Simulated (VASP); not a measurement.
OSZICAR of a VASP run on SrS (relaxed from the rock salt structure, space group Fm-3m):

### OSZICAR
```
       N       E                     dE             d eps       ncg     rms          rms(c)
DAV:   1     0.613379155041E+02    0.61338E+02   -0.65962E+03   840   0.990E+02
DAV:   2    -0.760776100004E+01   -0.68946E+02   -0.64632E+02  1088   0.195E+02
DAV:   3    -0.108242942635E+02   -0.32165E+01   -0.32007E+01  1136   0.403E+01
DAV:   4    -0.109382847927E+02   -0.11399E+00   -0.11392E+00  1296   0.722E+00
DAV:   5    -0.109396497004E+02   -0.13649E-02   -0.13647E-02  1116   0.779E-01    0.177E+01
DAV:   6    -0.105963724984E+02    0.34328E+00   -0.75644E-01  1000   0.467E+00    0.118E+01
DAV:   7    -0.105901072172E+02    0.62653E-02   -0.29107E-01  1272   0.347E+00    0.311E+00
DAV:   8    -0.105861086154E+02    0.39986E-02   -0.45087E-02  1020   0.121E+00    0.515E-01
DAV:   9    -0.105861401073E+02   -0.31492E-04   -0.17105E-03  1072   0.296E-01    0.202E-01
DAV:  10    -0.105863651532E+02   -0.22505E-03   -0.18915E-04  1004   0.110E-01    0.269E-02
DAV:  11    -0.105863740001E+02   -0.88469E-05   -0.22769E-05  1268   0.319E-02    0.123E-02
DAV:  12    -0.105863762473E+02   -0.22471E-05   -0.37743E-06  1060   0.166E-02    0.128E-02
DAV:  13    -0.105863762292E+02    0.18046E-07   -0.27459E-07  1236   0.371E-03
   1 F= -.10586376E+02 E0= -.10586376E+02  d E =0.000000E+00
```

**Question.** Which electronic solver shows in the log?

**Answer.** It is blocked Davidson (ALGO = Normal, or the opening steps of other solvers). The INCAR had ALGO = Normal.

**Question.** Can the final energy be trusted as converged?

**Answer.** The calculation finished and met its thresholds. It stopped with EDIFF = 1E-7, NELM = 100 (PBEsol GGA, plane waves, VASP's PBE PAW potentials (set 64)).

The structure was generated: SrS was put into the rock salt type (Fm-3m), its known phase at ambient conditions, with a guessed starting lattice constant. It was relaxed first, which changed the volume by -22 % from that guess.
